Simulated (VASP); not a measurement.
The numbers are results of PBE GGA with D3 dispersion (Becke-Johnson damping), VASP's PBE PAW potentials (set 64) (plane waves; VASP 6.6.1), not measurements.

The input files of a VASP run:

### POSCAR
```
WSe2, 1 layers
1
    3.2800000000     0.0000000000     0.0000000000
   -1.6400000000     2.8405630000     0.0000000000
    0.0000000000     0.0000000000    19.3436800000
W Se
1 2
Direct
  0.6666670000   0.3333330000   0.5000000000
  0.3333330000   0.6666670000   0.5864280000
  0.3333330000   0.6666670000   0.4135720000
```

KPOINTS:
```
Automatic
0
Gamma
  12 12 1
```

### INCAR
```
IVDW = 12
IBRION = 2
ISIF = 4
ENCUT = 400   # plane-wave cut-off (eV)
ALGO = Normal
GGA = PE   # PBE
LREAL = .FALSE.
EDIFFG = -0.03   # ionic stop
LMAXMIX = 6   # l cut-off of mixed one-centre charges
PREC = Normal
NSW = 60   # most ionic steps
ISMEAR = 0
EDIFF = 1E-5   # SCF stop (eV)
SYSTEM = WSe2, 1 layers
NELM = 100
LCHARG = .FALSE.
LWAVE = .TRUE.
NELMIN = 4
SYMPREC = 1E-4
LASPH = .TRUE.
SIGMA = 0.05   # width (eV)
```

POTCAR, in this order: W Se (PBE.64 set). Program: vasp_std.

Problem. What will the output report for the number of irreducible k-points (NKPTS), largest plane-wave count, number of space-group operations, FFT grid (NGX, NGY, NGZ)?

Solution. 
| Property | Result |
|---|---|
| number of irreducible k-points (NKPTS) | 19 |
| largest plane-wave count | 3301 |
| number of space-group operations | 12 |
| FFT grid (NGX, NGY, NGZ) | 16 × 16 × 96 |

The cell is a sheet with vacuum, built from WSe2 (2H layered).
